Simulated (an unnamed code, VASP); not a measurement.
# PtSe2 in two plane-wave programs, part 2 of 2

One calculation is typed for both programs; each brings its own data sets. How far apart do they land? The cell is taken from a series of runs on this material, whose earlier steps may have relaxed, scaled, displaced or heated it; both programs get it as it stands.

VASP 6.6.1 and the unnamed code.

So far: Set-up; VASP: zone-centre phonons, PBE.

### Step 3. The unnamed code: zone-centre phonons, PBE

Level of this step: the unnamed code beside VASP: Kohn-Sham DFT, plane waves, PBE (unnamed code).

The unnamed code runs on its PAW soft_1 files.

The same cell, functional, mesh and smearing now go to the unnamed code, which takes its cutoff from its data sets.

File input.yaml:

```yaml
crystal:
  lattice:
    - [3.8174348897, 0.0, 0.0]
    - [-1.9087174449, 3.3059955918, 0.0]
    - [0.0, 0.0, 30.46]
  atoms:
    - { symbol: Pt, position: [0.3333333333, 0.6666666667, 0.3282994091] }
    - { symbol: Se, position: [0.6666666667, 0.3333333333, 0.372985957] }
    - { symbol: Se, position: [0.6666666667, 0.3333333333, 0.2836128612] }
  periodic: [true, true, false]
kpoints:
  mp_grid: { grid: [15, 15, 1] }
hamiltonian:
  xc: pbe
  pseudopotentials: { kind: paw, paw: { folder: soft_1 } }
scf:
  occupations: { method: methfessel_paxton, width: 0.2 }
output:
  eigenvalues: true
phonons:
  method: dfpt
```

The run is started by

```sh
dft run input.yaml --threads 4 --pin off --max-ram 16384MiB --backend cpu --events-out ev --progress --plain --runs-dir out
```

Numbers of over 12 decimals in the logs are rounded to 6 here.

The program printed:

```text
Warning: crystal.symmetry: narrowed to the stabiliser of the run's FFT grids — unitary ops 12 → 6. A phonons.method: dfpt run fills in the rows of the dynamical matrix that it does not solve by its symmetry operations, which is exact only for operations that map its FFT grids onto themselves: filled in by any other, the frequencies could depend on the order in which like atoms are typed, or, by more than the grids' own error, on where the crystal sits among the grids' points. Excluded: 6 operations. The run can therefore solve more perturbations, solve them on more k-points, or both, and cost more. [rest of the remark cut]
Engine: dft, aarch64-unknown-linux-gnu
Pseudopotentials: kind: paw
Pseudopotential: Pt, paw, valence charge 18, recommended cutoff 420 eV (normal), soft_1/Pt.paw
Pseudopotential: Se, paw, valence charge 16, recommended cutoff 420 eV (normal), soft_1/Se.paw
Functional definition: PBE
  parameter kappa = 0.804
  parameter beta = 0.066725
  exchange = pbe_x(kappa = kappa, mu = beta*pi^2/3)
  correlation = pbe_c(beta = beta)
Crystal: 3 atoms, lattice volume = 384.418 Å³
Basis set: ecut = 420 eV, 7517 PW (Γ), exchange–correlation on 54×54×432 points (8 copies of the dense FFT grid, shifted against one another)
Bands: 30, of which v1, the nominal top of the filled ones, is band 25 counted from 1 (24 counted from 0)
Symmetry: 12 space group operations
k-points: 64 of 225 (irreducible under 2 space group operations, time reversal used)
Non-local potential: Pt, projectors of the file, l = 0: 3, l = 1: 2, l = 2: 2, l = 3: 1
Non-local potential: Se, projectors of the file, l = 0: 2, l = 1: 2, l = 2: 3, l = 3: 1
PAW form: soft (Blöchl's): semilocal exchange-correlation on the pseudo side does not see the compensation charge
PAW one-centre angular grid: Pt, 590 points (default); XC on 64 Gauss nodes
PAW one-centre angular grid: Se, 590 points (default); XC on 64 Gauss nodes
Initial density: superposition of atomic densities (neutral atoms: chi_scale 0, normalization atom)
Initial wavefunctions: pseudopotential atomic-orbital guess
Functional: x = pbe(κ = 0.804, μ = 0.219515), c = pbe(β = 0.066725)
SCF iter   1: F=—  HF=-23463.059671 eV  |F-HF|=—  |Δ(HF+E_count)|=         —  Δρ=2.48e-2  dr2=2.43e0  ethr=3.10e-3  ⟨swp⟩=11.1  Hψ=10870  notcnv=0
preconditioner: auto → LDOS  [metal: Δε(μ)=0.061 eV  Ē_g=8.652 eV  σ=0.200 eV  W_gap=0.26  n_scr=36 (ndim 8)  ℏωp=8.9 eV  f_vac=0.788  D(μ)=2.42/eV (n_scr^D=10)  β→1.0]
SCF iter   2: F=—  HF=-23462.682517 eV  |F-HF|=—  |Δ(HF+E_count)|=   3.77e-1  S|Δr|=    0.00e0  Δρ=7.65e-3  dr2=1.68e-1  ethr=3.10e-3  ⟨swp⟩=3.0  Hψ=4925  notcnv=0
SCF iter   3: F=—  HF=-23462.635144 eV  |F-HF|=—  |Δ(HF+E_count)|=   4.74e-2  S|Δr|=    0.00e0  Δρ=2.70e-3  dr2=3.41e-2  ethr=3.35e-4  ⟨swp⟩=3.0  Hψ=4617  notcnv=0
SCF iter   4: F=—  HF=-23462.626643 eV  |F-HF|=—  |Δ(HF+E_count)|=   8.50e-3  S|Δr|=    0.00e0  Δρ=8.58e-4  dr2=4.08e-3  ethr=6.83e-5  ⟨swp⟩=4.0  Hψ=4851  notcnv=0
SCF iter   5: F=—  HF=-23462.625931 eV  |F-HF|=—  |Δ(HF+E_count)|=   7.12e-4  S|Δr|=    0.00e0  Δρ=1.23e-4  dr2=6.69e-5  ethr=8.15e-6  ⟨swp⟩=2.9  Hψ=3421  notcnv=0
SCF iter   6: F=—  HF=-23462.625994 eV  |F-HF|=—  |Δ(HF+E_count)|=   6.33e-5  S|Δr|=    0.00e0  Δρ=3.39e-5  dr2=6.96e-6  ethr=1.34e-7  ⟨swp⟩=3.1  Hψ=4013  notcnv=0
SCF iter   7: F=—  HF=-23462.625988 eV  |F-HF|=—  |Δ(HF+E_count)|=   6.43e-6  S|Δr|=    0.00e0  Δρ=1.14e-5  dr2=2.27e-6  ethr=1.39e-8  ⟨swp⟩=3.9  Hψ=4402  notcnv=0
SCF iter   8: F=—  HF=-23462.626086 eV  |F-HF|=—  |Δ(HF+E_count)|=   9.86e-5  S|Δr|=    0.00e0  Δρ=4.40e-6  dr2=2.26e-7  ethr=4.55e-9  ⟨swp⟩=2.5  Hψ=3428  notcnv=0
SCF iter   9: F=—  HF=-23462.626087 eV  |F-HF|=—  |Δ(HF+E_count)|=   3.74e-7  S|Δr|=    0.00e0  Δρ=1.13e-6  dr2=6.34e-9  ethr=4.52e-10  ⟨swp⟩=3.7  Hψ=4096  notcnv=0
SCF iter  10: F=—  HF=-23462.626087 eV  |F-HF|=—  |Δ(HF+E_count)|=   3.98e-8  S|Δr|=    0.00e0  Δρ=2.21e-7  dr2=2.14e-10  ethr=1.27e-11  ⟨swp⟩=3.9  Hψ=4617  notcnv=0
SCF iter  11: F=—  HF=-23462.626087 eV  |F-HF|=—  |Δ(HF+E_count)|=   2.40e-9  S|Δr|=    0.00e0  Δρ=6.06e-8  dr2=1.38e-11  ethr=1.00e-12  ⟨swp⟩=2.6  Hψ=2964  notcnv=0
SCF iter  12: F=-23462.626087 eV  HF=-23462.626087 eV  |F-HF|=6.18e-11  |Δ(HF+E_count)|=  5.46e-10  S|Δr|=    0.00e0  Δρ=1.06e-8  dr2=6.08e-13  ethr=1.00e-12  ⟨swp⟩=14.4  Hψ=13202  notcnv=0
SCF 1 converged in 12 iterations: F = -23462.626087 eV  dr2 = 6.08e-13
  greatest PAW one-centre occupation: 1.000 electrons in one spin orbital (limit 2), on the Pt atom at site 0 (counted from 0), in its partial waves of l = 0
DFPT response loops at Γ: preconditioner auto → none (partly filled bands, converged f_vac=0.791); β = 0.50; Broyden in place of MSR1
SCF converged after 12 iterations
Stability not checked: this state was not tested for a lower state beside it, because cold or Methfessel-Paxton smearing, or corrected tetrahedra, fill the levels in a way that the test cannot read (fill_not_monotonic; see scf.lower_state_search)
Free energy (F): -23462.626087 eV
Harris-Foulkes:  -23462.626087 eV  (|F-HF|=6.18e-11)
Internal energy: -23462.622162 eV  (E = F + TS)
E sigma→0 (E₀):  -23462.625106 eV
Entropy (-TS):   -0.003925 eV (-1.308 meV/atom)
Fermi energy:    -4.489308 eV
Step filling:    the computed levels leave a gap of 0.0000 eV = 0.0 smearing widths at the electron count; against every level under it full and every level over it empty, smearing changes F+E_penalty+E_count by -1.688 meV and its σ→0 estimate by -0.707 meV
--- Per-component energies (eV) ---
  E_band       = -1834.462457
  E_kinetic    = 814.262643
  E_local      = -119428.710885  (includes V_loc(G=0)·N_el)
  E_nonlocal   = -502.611960
  E_hartree    = 59213.792868
  E_xc         = -399.874172
  E_vxc        = -448.546192  (∫ρ·V_xc dr)
  E_paw        = -13745.398818  (= ΣΔE_a)
  E_vpaw       = -696.442059  (= ΣTr[D̂ρ^β])
  E_aug_tail   = 0.000347  (compensation charges beyond the density's cutoff)
  E_ewald      = 50585.917815
  E_smearing   = -0.003925  (= −TS)
  E_closure    = 0.000000  (closes the sum)
  Σ components = -23462.626087   (vs F -23462.626087, Δ=0.00e0)
--- Band table (eV; the first three rows and the last of 64) ---
  k-point 0: bands = [... 21 lower, -6.7280, -5.3058, -4.1586, -4.1586, -3.9370, -3.9370, -2.7237, -0.4901, ... 1 higher]
  k-point 1: bands = [... 21 lower, -6.7829, -5.2733, -4.3077, -4.1870, -4.1133, -4.0380, -2.3997, -0.4384, ... 1 higher]
  k-point 2: bands = [... 21 lower, -6.9429, -5.2751, -4.6251, -4.5581, -4.3129, -3.9901, -1.7760, -0.2922, ... 1 higher]
  k-point 63: bands = [... 21 lower, -7.8254, -6.8691, -6.6916, -5.5933, -4.0376, -3.2918, -0.2741, 1.2210, ... 1 higher]
--- Phonons (Γ-DFPT): 6 representative perturbations + reference, on 64 of 225 k-points (Σ response iterations 35) ---
  ASR residual: 5.694e-5 → 0.000e0 eV/Å²; symmetrization residual: 1.251e-4 eV/Å²
  The last average, over the group as it would stand without the narrowing to the FFT grids, took up to 3.105e-6 eV/Å² of the zone centre's force constants
  ASR residual per site (eV/Å²): 5.69e-5 4.17e-5 4.89e-5
  Γ frequencies (cm⁻¹): 0.00 0.00 0.00 76.24 76.24 96.26 96.26 104.26 184.44
  non-analytic LO–TO correction: not included (Born effective charges unavailable; polar crystals: no LO–TO splitting at Γ)
```

Run time: 3.8 min. Hardware: 4 threads of Arm Neoverse V1, shared host; peak memory 2.5 GiB.

Reading the cycles: dr2 is the Hartree energy of the density residual (eV), the measure of convergence; HF is the Harris–Foulkes estimate of the energy, which meets the free energy F at convergence.

### Step 4. Side by side

Known differences besides the potentials themselves: the unnamed code cuts the interaction across the vacuum, VASP repeats the sheet without a dipole correction; the data sets hold 50 valence electrons in the unnamed code (on its PAW soft_1 files) and 22 in VASP; the cutoff is 420 eV in the unnamed code and 500 eV in VASP. Total energies have different zeros and are not compared.

The two programs side by side:

```tsv
quantity	unnamed code	VASP	difference
optical mode 1 to 2 (cm⁻¹)	76.2	78.0	-2.23 %
optical mode 3 to 4 (cm⁻¹)	96.3	98.4	-2.17 %
optical mode 5 (cm⁻¹)	104.3	109.9	-5.13 %
optical mode 6 (cm⁻¹)	184.4	185.2	-0.42 %
```

Modes are paired by rising frequency, not by their patterns, so a pair may set unlike modes beside each other; they are those without the splitting of longitudinal modes. Where the cell holds vacuum, a pressure given here is an average over it and none of the material.

### Step 5. Results

```yaml
r_m_s_difference_of_the_optical_zone_centre_modes_each_program_s_sorted_by_frequency_zone_centre_phonons_pbe: 2.8 cm⁻¹
difference_in_optical_mode_5_zone_centre_phonons_pbe: -5.1 %
```

In words: The r.m.s. difference of the optical zone-centre modes, each program's sorted by frequency is 2.8 cm⁻¹ (zone-centre phonons, PBE). The data sets hold unlike numbers of valence electrons (50 in the unnamed code and 22 in VASP), so part of the differences may come from the potentials. Among the rows given in per cent, the largest difference of the zone-centre phonons, PBE pair is in optical mode 5, -5.1 %. Such differences can come from data sets, numerical settings and the points named under the comparisons, not from the functional's error against experiment.

[Lines on the potential files, build, host, timing and source positions are cut from VASP's logs without a mark.]

[Logs are printed without paths, hosts, clocks, repeated set-up lines and the standing remarks that a program may print on its own settings, such as how far it seeks lower states.]

[Hosts, paths, dates, database ids (printed as entryN), source tags and the programs' standing remarks are cut or masked in the printed files.]

[VASP runs that did not converge can be left out without a line of their own.]
